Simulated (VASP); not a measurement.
Here is a VASP 6.6.1 calculation.

File INCAR:

```
SYSTEM = In4Hg3Pb
  PREC = Accurate
  ENCUT = 520
  EDIFF = 1E-7
  ISMEAR = -1
  SIGMA = 0.1
  LREAL = .FALSE.
  LASPH = .TRUE.
  NELM = 100
  ALGO = Fast
  ISIF = 2
  LWAVE = .FALSE.
  LCHARG = .FALSE.
  GGA = PE
  NBANDS = 61
```

The input KPOINTS:

```
regular mesh
0
G
  3 3 3
  0 0 0
```

Contents of POSCAR:

```
In4Hg3Pb
1.0
    1.8503070000      5.1319690000     -4.3241280000
   -5.3872760000      1.0436400000      4.4117340000
    1.7244540000      1.0654590000      4.3187580000
Hg Pb In
3 1 4
Direct
    0.9989876619      0.9944607576      0.0128444763
    0.5094068777      0.5261611687      0.9694496487
    0.9638332661      0.4686912492      0.5086048566
    0.5326256215      0.0152961969      0.4985983497
    0.2826499081      0.2987691031      0.4989878043
    0.7366934335      0.7688589931      0.5032639805
    0.7029702061      0.2015792496      0.9905838952
    0.2698822349      0.7671411794      0.9867263933
```

Potentials or basis: VASP PAW PBE potentials, release 64 (Hg, Pb_d, In_d).

The run is started by

```console
$ cat potpaw_PBE.64/Hg/POTCAR potpaw_PBE.64/Pb_d/POTCAR potpaw_PBE.64/In_d/POTCAR > POTCAR
$ mpirun -np 1 vasp_std > vasp.out
```

Problem. What does it give for the largest force?

Solution. 2.606 eV/Å.

Problem. What does it give for the band gap on the k mesh?

Solution. None (metal or under the smearing width).

Forces on the atoms (eV/Å):
```
Hg   0.101  0.548 -0.057
Hg   0.978  0.119  0.757
Hg  -0.617  0.357 -0.031
Pb  -0.577 -1.709  1.233
In   0.115 -0.809 -0.373
In   0.987  1.104 -2.144
In  -1.416  1.683  0.142
In   0.429 -1.294  0.474
```

Caveat: the k mesh is coarse (spacing up to 0.47 Å⁻¹), so the values aren't converged. The run has no spin-orbit coupling, so splittings on Hg, Pb are missing.

Run time: the PBE single point behind this (8 atoms in its input) needed 10 min of wall time on one MPI rank of AMD EPYC 7R13 (Zen 3). The host was shared with other jobs, which can slow a run.
